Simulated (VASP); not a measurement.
OSZICAR of a VASP run on Zn₃₂S₃₁:

OSZICAR:
```
...
RMM:   6    -0.204332591309E+03   -0.38569E-03   -0.19323E-03  1380   0.739E-02    0.147E-01
RMM:   7    -0.204332461854E+03    0.12945E-03   -0.25416E-04  1390   0.353E-02    0.117E-01
RMM:   8    -0.204332219155E+03    0.24270E-03   -0.41868E-04  1386   0.298E-02    0.562E-02
RMM:   9    -0.204332202394E+03    0.16760E-04   -0.41547E-04  1413   0.263E-02    0.221E-02
RMM:  10    -0.204332205110E+03   -0.27162E-05   -0.43797E-05  1068   0.139E-02
  12 F= -.20433221E+03 E0= -.20433221E+03  d E =-.184501E-01  mag=     3.0000
       N       E                     dE             d eps       ncg     rms          rms(c)
DAV:   1    -0.204329509516E+03    0.26929E-02   -0.35494E+00  1432   0.327E+00    0.386E-01
RMM:   2    -0.204332150569E+03   -0.26411E-02   -0.28716E-02  1378   0.331E-01    0.102E-01
RMM:   3    -0.204332680361E+03   -0.52979E-03   -0.53614E-03  1388   0.142E-01    0.119E-01
RMM:   4    -0.204332736377E+03   -0.56017E-04   -0.10465E-03  1445   0.713E-02    0.112E-01
RMM:   5    -0.204332685241E+03    0.51136E-04   -0.36845E-04  1376   0.381E-02    0.258E-02
RMM:   6    -0.204332711968E+03   -0.26727E-04   -0.12246E-04  1185   0.181E-02    0.358E-02
RMM:   7    -0.204332705255E+03    0.67137E-05   -0.15612E-05   855   0.867E-03
  13 F= -.20433271E+03 E0= -.20433271E+03  d E =-.189502E-01  mag=     3.0000
       N       E                     dE             d eps       ncg     rms          rms(c)
DAV:   1    -0.204324341136E+03    0.83708E-02   -0.16934E+01  1400   0.723E+00    0.956E-01
RMM:   2    -0.204338425509E+03   -0.14084E-01   -0.15468E-01  1378   0.782E-01    0.248E-01
RMM:   3    -0.204341098013E+03   -0.26725E-02   -0.28224E-02  1388   0.330E-01    0.280E-01
RMM:   4    -0.204341374820E+03   -0.27681E-03   -0.55832E-03  1447   0.170E-01    0.262E-01
RMM:   5    -0.204341106055E+03    0.26876E-03   -0.19378E-03  1377   0.881E-02    0.572E-02
RMM:   6    -0.204341195746E+03   -0.89692E-04   -0.52288E-04  1383   0.405E-02    0.734E-02
RMM:   7    -0.204341161512E+03    0.34234E-04   -0.73830E-05  1224   0.192E-02    0.547E-02
RMM:   8    -0.204341109037E+03    0.52475E-04   -0.20226E-04  1356   0.199E-02    0.180E-02
RMM:   9    -0.204341112309E+03   -0.32713E-05   -0.53727E-05  1078   0.135E-02
  14 F= -.20434111E+03 E0= -.20434111E+03  d E =-.840705E-02  mag=     3.0000
       N       E                     dE             d eps       ncg     rms          rms(c)
DAV:   1    -0.204340879627E+03    0.22941E-03   -0.71988E-01  1496   0.149E+00    0.202E-01
RMM:   2    -0.204341467480E+03   -0.58785E-03   -0.64973E-03  1378   0.157E-01    0.526E-02
RMM:   3    -0.204341582844E+03   -0.11536E-03   -0.12158E-03  1387   0.683E-02    0.549E-02
RMM:   4    -0.204341594965E+03   -0.12120E-04   -0.24240E-04  1437   0.347E-02    0.517E-02
RMM:   5    -0.204341583236E+03    0.11729E-04   -0.77743E-05  1179   0.182E-02    0.114E-02
RMM:   6    -0.204341586743E+03   -0.35076E-05   -0.21831E-05   885   0.849E-03
  15 F= -.20434159E+03 E0= -.20434159E+03  d E =-.888149E-02  mag=     3.0000
       N       E                     dE             d eps       ncg     rms          rms(c)
DAV:   1    -0.204338447883E+03    0.31354E-02   -0.28794E+00  1408   0.298E+00    0.407E-01
RMM:   2    -0.204340823190E+03   -0.23753E-02   -0.26689E-02  1378   0.318E-01    0.104E-01
RMM:   3    -0.204341308553E+03   -0.48536E-03   -0.50250E-03  1388   0.138E-01    0.113E-01
RMM:   4    -0.204341360406E+03   -0.51853E-04   -0.99557E-04  1449   0.706E-02    0.105E-01
RMM:   5    -0.204341316084E+03    0.44322E-04   -0.32005E-04  1379   0.366E-02    0.232E-02
RMM:   6    -0.204341331226E+03   -0.15142E-04   -0.88454E-05  1177   0.168E-02    0.291E-02
RMM:   7    -0.204341325663E+03    0.55627E-05   -0.13384E-05   828   0.805E-03
  16 F= -.20434133E+03 E0= -.20434133E+03  d E =-.862041E-02  mag=     3.0000
       N       E                     dE             d eps       ncg     rms          rms(c)
DAV:   1    -0.204340570828E+03    0.76040E-03   -0.11539E+00  1408   0.189E+00    0.241E-01
RMM:   2    -0.204341493687E+03   -0.92286E-03   -0.10115E-02  1377   0.196E-01    0.629E-02
RMM:   3    -0.204341671741E+03   -0.17805E-03   -0.18525E-03  1387   0.852E-02    0.704E-02
RMM:   4    -0.204341691376E+03   -0.19634E-04   -0.37656E-04  1444   0.429E-02    0.680E-02
RMM:   5    -0.204341673934E+03    0.17442E-04   -0.13727E-04  1282   0.231E-02    0.152E-02
RMM:   6    -0.204341681540E+03   -0.76058E-05   -0.37834E-05   982   0.107E-02
  17 F= -.20434168E+03 E0= -.20434168E+03  d E =-.897629E-02  mag=     3.0000
       N       E                     dE             d eps       ncg     rms          rms(c)
DAV:   1    -0.204340612327E+03    0.10616E-02   -0.46524E+00  1400   0.381E+00    0.516E-01
RMM:   2    -0.204344465241E+03   -0.38529E-02   -0.42450E-02  1377   0.409E-01    0.142E-01
RMM:   3    -0.204345159855E+03   -0.69461E-03   -0.76830E-03  1386   0.175E-01    0.146E-01
RMM:   4    -0.204345235023E+03   -0.75168E-04   -0.15774E-03  1444   0.901E-02    0.139E-01
RMM:   5    -0.204345162791E+03    0.72233E-04   -0.54636E-04  1377   0.482E-02    0.308E-02
RMM:   6    -0.204345183261E+03   -0.20471E-04   -0.13693E-04  1337   0.215E-02    0.363E-02
RMM:   7    -0.204345174128E+03    0.91337E-05   -0.22209E-05   872   0.102E-02
  18 F= -.20434517E+03 E0= -.20434517E+03  d E =-.349259E-02  mag=     3.0000
       N       E                     dE             d eps       ncg     rms          rms(c)
DAV:   1    -0.204344616345E+03    0.56692E-03   -0.10046E+00  1448   0.177E+00    0.253E-01
RMM:   2    -0.204345510943E+03   -0.89460E-03   -0.98277E-03  1377   0.199E-01    0.672E-02
RMM:   3    -0.204345669812E+03   -0.15887E-03   -0.17781E-03  1387   0.849E-02    0.711E-02
RMM:   4    -0.204345687844E+03   -0.18032E-04   -0.36974E-04  1445   0.439E-02    0.679E-02
RMM:   5    -0.204345670575E+03    0.17269E-04   -0.12522E-04  1298   0.231E-02    0.148E-02
RMM:   6    -0.204345675482E+03   -0.49074E-05   -0.33136E-05   942   0.104E-02
  19 F= -.20434568E+03 E0= -.20434568E+03  d E =-.399394E-02  mag=     3.0000
       N       E                     dE             d eps       ncg     rms          rms(c)
DAV:   1    -0.204345055926E+03    0.61465E-03   -0.45055E+00  1408   0.372E+00    0.429E-01
RMM:   2    -0.204348116998E+03   -0.30611E-02   -0.33418E-02  1376   0.366E-01    0.127E-01
RMM:   3    -0.204348718096E+03   -0.60110E-03   -0.62293E-03  1386   0.158E-01    0.126E-01
RMM:   4    -0.204348789122E+03   -0.71026E-04   -0.12966E-03  1447   0.816E-02    0.122E-01
RMM:   5    -0.204348741517E+03    0.47605E-04   -0.47798E-04  1377   0.440E-02    0.295E-02
RMM:   6    -0.204348758360E+03   -0.16844E-04   -0.10434E-04  1270   0.193E-02    0.359E-02
RMM:   7    -0.204348749470E+03    0.88906E-05   -0.16824E-05   840   0.919E-03
  20 F= -.20434875E+03 E0= -.20434875E+03  d E =-.307399E-02  mag=     3.0000
       N       E                     dE             d eps       ncg     rms          rms(c)
DAV:   1    -0.204347222583E+03    0.15358E-02   -0.28726E+00  1432   0.298E+00    0.352E-01
RMM:   2    -0.204349261949E+03   -0.20394E-02   -0.21975E-02  1376   0.298E-01    0.102E-01
RMM:   3    -0.204349646880E+03   -0.38493E-03   -0.40287E-03  1386   0.128E-01    0.104E-01
RMM:   4    -0.204349691435E+03   -0.44555E-04   -0.83999E-04  1448   0.659E-02    0.101E-01
RMM:   5    -0.204349658103E+03    0.33332E-04   -0.31617E-04  1377   0.357E-02    0.243E-02
RMM:   6    -0.204349669118E+03   -0.11015E-04   -0.69499E-05  1118   0.157E-02    0.294E-02
RMM:   7    -0.204349663692E+03    0.54258E-05   -0.10936E-05   810   0.743E-03
  21 F= -.20434966E+03 E0= -.20434966E+03  d E =-.398821E-02  mag=     3.0000
       N       E                     dE             d eps       ncg     rms          rms(c)
DAV:   1    -0.204348184886E+03    0.14842E-02   -0.65372E+00  1424   0.442E+00    0.425E-01
RMM:   2    -0.204351584999E+03   -0.34001E-02   -0.36048E-02  1376   0.396E-01    0.148E-01
RMM:   3    -0.204352200163E+03   -0.61516E-03   -0.64871E-03  1391   0.166E-01    0.123E-01
RMM:   4    -0.204352264846E+03   -0.64682E-04   -0.13008E-03  1424   0.861E-02    0.116E-01
RMM:   5    -0.204352229949E+03    0.34896E-04   -0.47639E-04  1378   0.454E-02    0.311E-02
RMM:   6    -0.204352239654E+03   -0.97043E-05   -0.91055E-05  1319   0.196E-02
  22 F= -.20435224E+03 E0= -.20435224E+03  d E =-.257596E-02  mag=     3.0000
       N       E                     dE             d eps       ncg     rms          rms(c)
DAV:   1    -0.204352040214E+03    0.18974E-03   -0.70920E-01  1520   0.145E+00    0.156E-01
RMM:   2    -0.204352406327E+03   -0.36611E-03   -0.41554E-03  1376   0.132E-01    0.545E-02
RMM:   3    -0.204352487741E+03   -0.81414E-04   -0.84539E-04  1413   0.581E-02    0.409E-02
RMM:   4    -0.204352494641E+03   -0.69004E-05   -0.15646E-04  1381   0.304E-02    0.376E-02
RMM:   5    -0.204352492170E+03    0.24709E-05   -0.56874E-05  1098   0.157E-02
  23 F= -.20435249E+03 E0= -.20435249E+03  d E =-.282848E-02  mag=     3.0000
       N       E                     dE             d eps       ncg     rms          rms(c)
DAV:   1    -0.204350687684E+03    0.18070E-02   -0.68232E+00  1416   0.441E+00    0.389E-01
RMM:   2    -0.204353886620E+03   -0.31989E-02   -0.34395E-02  1376   0.382E-01    0.146E-01
RMM:   3    -0.204354466838E+03   -0.58022E-03   -0.62380E-03  1393   0.162E-01    0.122E-01
RMM:   4    -0.204354526720E+03   -0.59882E-04   -0.12335E-03  1422   0.832E-02    0.117E-01
RMM:   5    -0.204354494794E+03    0.31926E-04   -0.48586E-04  1378   0.451E-02    0.326E-02
RMM:   6    -0.204354505159E+03   -0.10365E-04   -0.96513E-05  1293   0.195E-02    0.336E-02
RMM:   7    -0.204354496989E+03    0.81707E-05   -0.21340E-05   849   0.956E-03
  24 F= -.20435450E+03 E0= -.20435450E+03  d E =-.200482E-02  mag=     3.0000
```

Question: Which electronic solver shows in the log?

Answer: It is blocked Davidson (DAV) for the opening step of each ionic step shown, and then RMM-DIIS (RMM). The first ionic step of such a run, cut here, opens with several Davidson steps. The INCAR had ALGO = Fast.

Question: How was spin treated?

Answer: Collinear spin (ISPIN = 2): the summary line carries one mag value, 3.00 μB in the cell.

Question: Can the final energy be trusted as converged?

Answer: The run converged. It stopped with EDIFF = 1E-5, NELM = 100, NSW = 120 and EDIFFG = -0.03 after 24 ionic steps (PBE GGA, plane waves, VASP's PBE PAW potentials (set 64)). The cell is charged, with a uniform compensating background. The supercell is sampled at Γ alone, which is coarse: total energies, pressure and levels can be off, energies of defects by several tenths of an eV.

The cell is a supercell with a defect, built from ZnS (zinc blende): vac_S, charge -1. The total moment is imposed (NUPDOWN), so this need not be the lowest spin state.
